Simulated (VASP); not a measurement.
# Sc: structure and properties in VASP, part 2 of 3

Aim: relax Sc with PBEsol, compute its properties on that cell and hold them against experiment. The start is a cell from a database of measured crystal structures.

VASP 6.6.1; PBEsol; plane waves and PAW (Sc_sv).

Still holding for the runs below: The k-mesh is coarse for a metal.

So far. Step 2 (Full relaxation (PBEsol)): It ends with forces that vanish by symmetry and a pressure of 0.00 GPa. The volume lies -5.4 % from that of the database's start, which holds the thermal and zero-point expansion of its experiment. Step 3 (Second relaxation): It ends with forces that vanish by symmetry and a pressure of -0.03 GPa. The volume moved by under 0.01 %: the run met its threshold at the first step. The relaxed cell has a = 3.277, c = 5.088 Å (conventional setting).

## (4) Density, ELF and potential (PBEsol)

The relaxed cell gets a fresh self-consistent run, on a basis set for its own volume, to fix the density and to check the remaining stress.

The input, INCAR:

```
SYSTEM = Sc
PREC = Accurate
ENCUT = 400
EDIFF = 1E-06
NELM = 100
ISMEAR = 1
SIGMA = 0.2
LREAL = .FALSE.
ALGO = Normal
GGA = PS
NBANDS = 17
LASPH = .TRUE.
LORBIT = 11
LWAVE = .FALSE.
LCHARG = .TRUE.
ISIF = 2
LELF = .TRUE.
LVHAR = .TRUE.
```

The input, POSCAR:

```
Sc
1.0
    3.2765563120      0.0000000000      0.0000000000
   -1.6382781560      2.8375810031      0.0000000000
    0.0000000000      0.0000000000      5.0876115349
Sc
2
Direct
    0.3333333333      0.6666666667      0.2500000000
    0.6666666667      0.3333333333      0.7500000000
```

The input, KPOINTS:

```
Automatic mesh
0
Gamma
9 9 5
0 0 0
```

The projector-augmented-wave data sets are Sc_sv (PBE family, release 64).

On the command line:

```bash
mpirun -np 2 vasp_std
```

The program printed:

```text
[banner, memory and clock lines left out]
running    2 mpi-ranks, on    1 nodes
 distrk:  each k-point on    2 cores,    1 groups
 distr:  one band on    1 cores,    2 groups

 POSCAR found type information on POSCAR Sc
 POSCAR found :  1 types and       2 ions
 [... a notice as in an earlier step ...]

 LDA part: xc-table for (Slater+PW92), standard interpolation
|                                                                             |
|           W    W    AA    RRRRR   N    N  II  N    N   GGGG   !!!           |
|           W    W   A  A   R    R  NN   N  II  NN   N  G    G  !!!           |
|           W    W  A    A  R    R  N N  N  II  N N  N  G       !!!           |
|           W WW W  AAAAAA  RRRRR   N  N N  II  N  N N  G  GGG   !            |
|           WW  WW  A    A  R   R   N   NN  II  N   NN  G    G                |
|           W    W  A    A  R    R  N    N  II  N    N   GGGG   !!!           |
|                                                                             |
|     The number of bands has been changed from the values supplied in        |
|     The orbitals not found in the WAVECAR file will be initialized with     |
|     random numbers, which is usually adequate. For correlated               |
|     calculations, however, you should redo the groundstate calculation.     |
|     I found NBANDS = 17. Now, NBANDS = 18.                                  |
|                                                                             |

 POSCAR, INCAR and KPOINTS ok, starting setup
 FFT: planning ... GRIDC
 FFT: planning ... GRID_SOFT
 FFT: planning ... GRID
 WAVECAR not read
 entering main loop
       N       E                     dE             d eps       ncg     rms          rms(c)
DAV:   1     0.311958508547E+03    0.31196E+03   -0.98380E+03  1296   0.107E+03
DAV:   2    -0.267013314544E+00   -0.31223E+03   -0.30646E+03  1560   0.532E+02
DAV:   3    -0.144465109429E+02   -0.14179E+02   -0.13757E+02  2076   0.135E+02
DAV:   4    -0.147007869383E+02   -0.25428E+00   -0.25346E+00  2036   0.155E+01
DAV:   5    -0.147028453025E+02   -0.20584E-02   -0.20574E-02  2182   0.162E+00    0.824E+00
DAV:   6    -0.133971750778E+02    0.13057E+01   -0.28948E+00  1706   0.188E+01    0.246E+00
DAV:   7    -0.132233013384E+02    0.17387E+00   -0.75850E-01  1738   0.869E+00    0.840E-01
DAV:   8    -0.132119810047E+02    0.11320E-01   -0.30263E-02  1542   0.219E+00    0.254E-01
DAV:   9    -0.132104402014E+02    0.15408E-02   -0.76980E-03  1776   0.908E-01    0.185E-02
DAV:  10    -0.132104564206E+02   -0.16219E-04   -0.96689E-05  2004   0.126E-01    0.749E-03
DAV:  11    -0.132104533988E+02    0.30218E-05   -0.24117E-06  1466   0.156E-02    0.224E-03
DAV:  12    -0.132104549057E+02   -0.15069E-05   -0.41321E-07   938   0.980E-03    0.985E-04
DAV:  13    -0.132104548373E+02    0.68414E-07   -0.10111E-07   832   0.514E-03
   1 F= -.13210455E+02 E0= -.13208192E+02  d E =-.678897E-02
```

Elapsed: 6 s, on 2 MPI ranks of Intel Xeon 6975P-C (Granite Rapids), shared host; peak memory 0.25 GiB; 10 s of CPU time.

Parts of OUTCAR (step 4):

```text
 Found     36 irreducible k-points:

   k-points           NKPTS =     36   k-points in BZ     NKDIM =     36   number of bands    NBANDS=     18

   NELECT =      22.0000    total number of electrons

 E-fermi :   3.8193

 k-point     1 :       0.0000    0.0000    0.0000
  band No.  band energies     occupation
    ...
      6     -23.7684      2.00000
      7     -23.7684      2.00000
      8     -23.7345      2.00000
      9      -1.3956      2.00000
     10       2.1181      2.00000
     11       4.5589     -0.00000
     12       5.4476     -0.00000
     13       5.4476     -0.00000
     14       5.7453     -0.00000
     15       5.9307     -0.00000
    ...

 k-point     2 :       0.1111    0.0000    0.0000
  band No.  band energies     occupation
    ...
      6     -23.8050      2.00000
      7     -23.7728      2.00000
      8     -23.7435      2.00000
      9      -1.1187      2.00000
     10       2.3436      2.00000
     11       4.3007     -0.00347
     12       5.0279     -0.00000
     13       5.6522     -0.00000
     14       5.7538     -0.00000
     15       6.0039     -0.00000
    ...

  Total       -0.0105132     -0.0105132     -0.0112247      0.0000000      0.0000000      0.0000000
  in kB       -0.3560936     -0.3560936     -0.3801933      0.0000000      0.0000000      0.0000000
  external PRESSURE =      -0.3641268 kB  Pullay stress =       0.0000000 kB

 POSITION                                       TOTAL-FORCE (eV/Angst)
 -----------------------------------------------------------------------------------
     -0.00000      1.89172      1.27190         0.000000      0.000000      0.000000
      1.63828      0.94586      3.81571        -0.000000     -0.000000      0.000000
 -----------------------------------------------------------------------------------
    total drift:                               -0.000000      0.000000     -0.000000

  FREE ENERGIE OF THE ION-ELECTRON SYSTEM (eV)
  ---------------------------------------------------
  free  energy   TOTEN  =       -13.2104548373 eV

  energy  without entropy=      -13.2036658692  energy(sigma->0) =      -13.20819185

[... 9 parts as in an earlier step ...]

[... 5 further parts left out ...]
```

Numbers from this step:

```yaml
scf_cycles: 13
bands: 18
pressure: -0.03641 GPa
```

Valence electrons inside each PAW sphere by angular momentum. Sphere charges, by row:

| atom | s (e) | p (e) | d (e) | tot (e) |
| --- | --- | --- | --- | --- |
| Sc1 | 2.285 | 6.11 | 1.031 | 9.425 |
| Sc2 | 2.285 | 6.11 | 1.031 | 9.425 |

Valence density in the ac plane at fractional y = 0.333, with atoms of Sc within 0.2 Å of it. It is the smooth field of the valence electrons, not physical close to the nuclei.

Ten steps, logarithmic in the rise over the least value, from '0' (0.1 e/Å³) to '9' (9.4 e/Å³):
```
00000000011111100
00000000123443210
00000001346665421
00000013567887642
10000014689998753
10000024789999863
10000024789999863
10000014689998753
00000013567887642
00000001346665421
00000000123443210
00000000011111100
00000000000000000
00000000000000000
00000000000000000
00111000000000000
01121100000000000
12222210000000000
12333210000000000
12333210000000000
12222210000000000
01121100000000000
00111000000000000
00000000000000000
00000000000000000
00000000000000000
```
Columns run along a (3.3 Å), rows up along c (5.1 Å). Atoms in or near the plane, at fractional coordinates: Sc at (0.67, 0.75).

ELF in the ac plane at fractional y = 0.333, with atoms of Sc within 0.2 Å of it. It is the smooth field of the valence electrons, not physical close to the nuclei.

Values, 21 rows by 14 columns, each cell a mean:
```
0.31 0.45 0.51 0.49 0.38 0.22 0.13 0.12 0.16 0.20 0.18 0.14 0.12 0.16
0.20 0.38 0.49 0.45 0.28 0.13 0.14 0.28 0.43 0.51 0.48 0.36 0.20 0.11
0.13 0.27 0.40 0.35 0.18 0.13 0.30 0.54 0.68 0.73 0.71 0.63 0.43 0.18
0.11 0.19 0.31 0.26 0.13 0.19 0.47 0.69 0.79 0.82 0.81 0.75 0.61 0.32
0.12 0.15 0.25 0.21 0.11 0.24 0.57 0.75 0.82 0.86 0.84 0.80 0.69 0.41
0.11 0.16 0.27 0.22 0.12 0.23 0.55 0.74 0.82 0.85 0.84 0.79 0.67 0.39
0.11 0.21 0.33 0.28 0.14 0.17 0.43 0.67 0.77 0.80 0.79 0.73 0.57 0.28
0.14 0.30 0.43 0.38 0.20 0.12 0.24 0.48 0.64 0.70 0.68 0.57 0.36 0.15
0.24 0.41 0.51 0.48 0.32 0.15 0.12 0.20 0.32 0.40 0.37 0.26 0.15 0.12
0.34 0.44 0.49 0.47 0.39 0.26 0.17 0.13 0.14 0.15 0.14 0.13 0.15 0.21
0.33 0.34 0.34 0.34 0.33 0.32 0.30 0.28 0.26 0.26 0.26 0.27 0.29 0.31
0.23 0.19 0.18 0.18 0.21 0.27 0.35 0.43 0.49 0.51 0.51 0.47 0.40 0.31
0.13 0.11 0.11 0.11 0.12 0.18 0.30 0.47 0.61 0.68 0.66 0.56 0.39 0.22
0.10 0.14 0.17 0.17 0.13 0.13 0.22 0.42 0.62 0.72 0.69 0.54 0.32 0.15
0.12 0.20 0.26 0.25 0.18 0.12 0.19 0.38 0.60 0.72 0.69 0.51 0.27 0.12
0.13 0.23 0.29 0.28 0.20 0.13 0.18 0.37 0.60 0.72 0.68 0.50 0.25 0.12
0.12 0.18 0.24 0.23 0.16 0.12 0.19 0.39 0.61 0.72 0.69 0.52 0.28 0.13
0.10 0.12 0.14 0.14 0.12 0.14 0.25 0.44 0.62 0.71 0.68 0.55 0.34 0.17
0.15 0.12 0.12 0.12 0.14 0.20 0.32 0.47 0.59 0.64 0.63 0.54 0.40 0.25
0.26 0.23 0.21 0.22 0.24 0.29 0.35 0.40 0.43 0.44 0.44 0.42 0.38 0.32
0.35 0.38 0.39 0.39 0.36 0.32 0.27 0.22 0.20 0.19 0.20 0.21 0.25 0.30
```
Columns run along a (3.3 Å), rows up along c (5.1 Å). Atoms in or near the plane, at fractional coordinates: Sc at (0.67, 0.75).

Electrostatic potential energy in the ac plane at fractional y = 0.333, with atoms of Sc within 0.2 Å of it. With pseudopotentials it is smooth inside the atoms' cores, unlike the true potential.

Values in eV, 21 rows by 14 columns, each cell a mean:
```
  0   1   2   2   1   0  -2  -5  -7  -8  -8  -6  -3  -1
 -1   1   2   1   0  -2  -6 -11 -15 -17 -16 -13  -9  -4
 -2   0   1   1  -1  -5 -12 -18 -22 -24 -23 -20 -15  -8
 -4  -1   0   0  -2  -8 -16 -22 -27 -28 -28 -25 -19 -12
 -6  -1   0   0  -3 -10 -18 -25 -28 -29 -29 -27 -22 -14
 -5  -1   0   0  -3 -10 -18 -24 -28 -29 -29 -27 -21 -14
 -4  -1   1   0  -2  -7 -15 -21 -26 -27 -27 -24 -18 -11
 -2   0   1   1  -1  -4 -10 -16 -20 -22 -21 -18 -13  -7
  0   1   2   2   0  -2  -5  -8 -12 -14 -13 -10  -7  -3
  1   1   2   2   1   0  -1  -3  -4  -5  -5  -4  -2  -1
  1   1   1   1   1   0   0   0  -1  -1  -1  -1   0   0
  0  -1  -1  -1  -1   0   0   1   1   1   1   1   1   0
 -2  -3  -4  -4  -3  -1   0   1   2   2   2   1   1  -1
 -4  -7  -8  -8  -6  -3  -1   1   2   2   2   1   0  -2
 -6  -9 -11 -10  -8  -5  -2   0   1   2   2   1  -1  -3
 -7 -10 -11 -11  -9  -5  -2   0   1   2   2   1  -1  -3
 -6  -9 -10 -10  -8  -4  -2   0   2   2   2   1   0  -3
 -4  -5  -6  -6  -5  -2  -1   1   2   2   2   1   0  -1
 -2  -3  -3  -3  -2  -1   0   1   2   2   2   1   1   0
  0   0  -1   0   0   0   0   1   1   1   1   1   1   0
  1   1   1   1   1   0   0  -1  -1  -2  -2  -1   0   0
```
Columns run along a (3.3 Å; values clipped at the 3rd and 97th percentile), rows up along c (5.1 Å). Atoms in or near the plane, at fractional coordinates: Sc at (0.67, 0.75).

In this run the pressure is -0.04 GPa, small enough to go on.

## (5) Bands along the symmetry lines (PBEsol)

The mesh alone shows little of the dispersion and can miss band extrema, so KPOINTS_OPT adds a path through the symmetry points after the self-consistent cycle.

The input, INCAR:

```
SYSTEM = Sc
PREC = Accurate
ENCUT = 400
EDIFF = 1E-06
NELM = 100
ISMEAR = 1
SIGMA = 0.2
LREAL = .FALSE.
ALGO = Normal
GGA = PS
NBANDS = 23
LASPH = .TRUE.
LORBIT = 11
LWAVE = .FALSE.
LCHARG = .FALSE.
KPAR = 2
```

POSCAR is that of step 4.

KPOINTS is that of step 4.

The input, KPOINTS_OPT:

```
Line mode
16
Line-mode
Reciprocal
  0.00000000   0.00000000   0.00000000 GAMMA
  0.50000000   0.00000000   0.00000000 M

  0.50000000   0.00000000   0.00000000 M
  0.33333333   0.33333333   0.00000000 K

  0.33333333   0.33333333   0.00000000 K
  0.00000000   0.00000000   0.00000000 GAMMA

  0.00000000   0.00000000   0.00000000 GAMMA
  0.00000000   0.00000000   0.50000000 A

  0.00000000   0.00000000   0.50000000 A
  0.50000000   0.00000000   0.50000000 L

  0.50000000   0.00000000   0.50000000 L
  0.33333333   0.33333333   0.50000000 H

  0.33333333   0.33333333   0.50000000 H
  0.00000000   0.00000000   0.50000000 A

  0.50000000   0.00000000   0.50000000 L
  0.50000000   0.00000000   0.00000000 M

  0.33333333   0.33333333   0.00000000 K
  0.33333333   0.33333333   0.50000000 H
```

On the command line:

```bash
mpirun -np 2 vasp_std
```

The program printed:

```text
[... set-up lines as in an earlier step ...]
 entering main loop
       N       E                     dE             d eps       ncg     rms          rms(c)
DAV:   1     0.263106085363E+03    0.26311E+03   -0.95082E+03  1664   0.847E+02
DAV:   2    -0.532029471121E+01   -0.26843E+03   -0.26366E+03  1664   0.374E+02
DAV:   3    -0.145628560473E+02   -0.92426E+01   -0.90279E+01  2433   0.870E+01
DAV:   4    -0.147017951450E+02   -0.13894E+00   -0.13883E+00  2343   0.103E+01
DAV:   5    -0.147028563046E+02   -0.10612E-02   -0.10611E-02  2374   0.977E-01    0.824E+00
DAV:   6    -0.133972732317E+02    0.13056E+01   -0.20219E+00  2280   0.147E+01    0.242E+00
DAV:   7    -0.132234153756E+02    0.17386E+00   -0.44778E-01  2399   0.640E+00    0.816E-01
DAV:   8    -0.132114055196E+02    0.12010E-01   -0.19152E-02  1872   0.142E+00    0.200E-01
DAV:   9    -0.132104443127E+02    0.96121E-03   -0.31162E-03  2266   0.577E-01    0.211E-02
DAV:  10    -0.132104562951E+02   -0.11982E-04   -0.10438E-04  2441   0.982E-02    0.848E-03
DAV:  11    -0.132104537636E+02    0.25316E-05   -0.74411E-06  2402   0.305E-02    0.247E-03
DAV:  12    -0.132104550125E+02   -0.12490E-05   -0.38031E-07   996   0.802E-03    0.904E-04
DAV:  13    -0.132104547709E+02    0.24162E-06   -0.77767E-08  1038   0.415E-03
   1 F= -.13210455E+02 E0= -.13208192E+02  d E =-.678898E-02
 Start KPOINTS_OPT (optional k-point list driver)
k-point batch [1-36\144]
       N       E                     dE             ncg
DAV:   1    -0.639118070976E+04   -0.27644E+05     1664
DAV:   2    -0.159734392097E+05   -0.95823E+04     1680
DAV:   3    -0.162931291590E+05   -0.31969E+03     2371
DAV:   4    -0.162987870570E+05   -0.56579E+01     2281
DAV:   5    -0.162988763392E+05   -0.89282E-01     2320
DAV:   6    -0.162988775219E+05   -0.11828E-02     2273
DAV:   7    -0.162988775517E+05   -0.29723E-04     2170
DAV:   8    -0.162988775523E+05   -0.61254E-06     1264
[...]
k-point batch [109-144\144]
       N       E                     dE             ncg
DAV:   1    -0.654090827738E+04   -0.32181E+05     1664
DAV:   2    -0.159528416578E+05   -0.94119E+04     1664
DAV:   3    -0.162377653905E+05   -0.28492E+03     2278
DAV:   4    -0.162436867433E+05   -0.59214E+01     2351
DAV:   5    -0.162437304637E+05   -0.43720E-01     2333
DAV:   6    -0.162437312436E+05   -0.77990E-03     2355
DAV:   7    -0.162437312599E+05   -0.16273E-04     2133
DAV:   8    -0.162437312602E+05   -0.32496E-06     1249
```

Run time: 17 s. Hardware: 2 MPI ranks; peak memory 0.32 GiB.

Parts of OUTCAR (step 5):

```text
   k-points           NKPTS =     36   k-points in BZ     NKDIM =     36   number of bands    NBANDS=     23

   NELECT =      22.0000    total number of electrons

 E-fermi :   3.8193

 k-point     3 :       0.2222    0.0000    0.0000
  band No.  band energies     occupation
    ...
      7     -23.7851      2.00000
      8     -23.7704      2.00000
      9      -0.3395      2.00000
     10       2.8657      2.00000
     11       3.7955      1.19926
     12       4.3874     -0.00044
     13       5.4281     -0.00000
     14       5.6731     -0.00000
     15       5.6925     -0.00000
     16       6.2278     -0.00000
    ...

  Total       -0.0072595     -0.0072595     -0.0073540      0.0000000      0.0000000      0.0000000
  in kB       -0.2458880     -0.2458880     -0.2490903      0.0000000      0.0000000      0.0000000
  external PRESSURE =      -0.2469554 kB  Pullay stress =       0.0000000 kB

 POSITION                                       TOTAL-FORCE (eV/Angst)
 -----------------------------------------------------------------------------------
     -0.00000      1.89172      1.27190        -0.000000      0.000000      0.000000
      1.63828      0.94586      3.81571         0.000000     -0.000000      0.000000
 -----------------------------------------------------------------------------------
    total drift:                               -0.000000      0.000000     -0.000000

  FREE ENERGIE OF THE ION-ELECTRON SYSTEM (eV)
  ---------------------------------------------------
  free  energy   TOTEN  =       -13.2104547709 eV

  energy  without entropy=      -13.2036657955  energy(sigma->0) =      -13.20819178

[... 12 parts as in an earlier step ...]

[... 4 further parts left out ...]
```

This step gave:

```
bands    : 23
pressure : -0.02470 GPa
```

The electronic bands at the labelled points (eV, zero at the Fermi level; # counts the bands kept):

| point | #1 | #2 | #3 | #4 | #5 | #6 |
| --- | --- | --- | --- | --- | --- | --- |
| Γ | -5.21 | -1.70 | 0.74 | 1.63 | 1.63 | 1.93 |
| 0.53 of the way | -3.74 | -0.78 | -0.22 | 0.33 | 1.54 | 1.73 |
| M | -1.65 | -1.12 | -0.73 | -0.33 | 1.35 | 1.36 |
| 0.53 of the way | -1.29 | -0.84 | -0.63 | -0.46 | 1.14 | 1.24 |
| K | -0.73 | -0.73 | -0.63 | -0.56 | 1.05 | 1.05 |
| 0.53 of the way | -3.70 | -0.69 | -0.19 | 0.26 | 1.48 | 1.53 |
| Γ | -5.21 | -1.70 | 0.74 | 1.63 | 1.63 | 1.93 |
| 0.53 of the way | -4.72 | -2.33 | 0.63 | 1.48 | 1.48 | 1.60 |
| A | -3.61 | -3.61 | 1.01 | 1.01 | 1.53 | 1.53 |
| 0.47 of the way | -2.67 | -2.67 | 0.46 | 0.46 | 1.26 | 1.26 |
| L | -1.54 | -1.54 | 0.08 | 0.08 | 1.35 | 1.35 |
| 0.47 of the way | -1.21 | -1.21 | 0.19 | 0.19 | 0.72 | 0.72 |
| H | -0.43 | -0.43 | -0.16 | -0.16 | 0.30 | 0.30 |
| 0.53 of the way | -2.39 | -2.39 | 0.38 | 0.38 | 1.13 | 1.13 |
| A | -3.61 | -3.61 | 1.01 | 1.01 | 1.53 | 1.53 |
| jump to L | -1.54 | -1.54 | 0.08 | 0.08 | 1.35 | 1.35 |
| 0.47 of the way | -1.70 | -1.24 | -0.27 | -0.23 | 1.48 | 1.61 |
| M | -1.65 | -1.12 | -0.73 | -0.33 | 1.35 | 1.36 |
| jump to K | -0.73 | -0.73 | -0.63 | -0.56 | 1.05 | 1.05 |
| 0.47 of the way | -0.56 | -0.55 | -0.55 | -0.49 | 0.78 | 0.78 |
| H | -0.43 | -0.43 | -0.16 | -0.16 | 0.30 | 0.30 |

There is no gap at this level.

Of the bands kept, 2 cross the Fermi level on this path.

[end of part 2 of 3]

[Lines on the potential files, build, host, timing and source positions are cut from VASP's logs without a mark.]

[Logs are printed without paths, hosts, clocks, repeated set-up lines and the standing remarks that a program may print on its own settings, such as how far it seeks lower states.]

[Hosts, paths, dates, database ids (printed as entryN), source tags and the programs' standing remarks are cut or masked in the printed files.]

[A measured line is paired with the nearest computed mode of its activity, which favours agreement.]

[In band tables of VASP the shares of atoms and orbitals are scaled to a sum of 1 inside the atoms' spheres.]
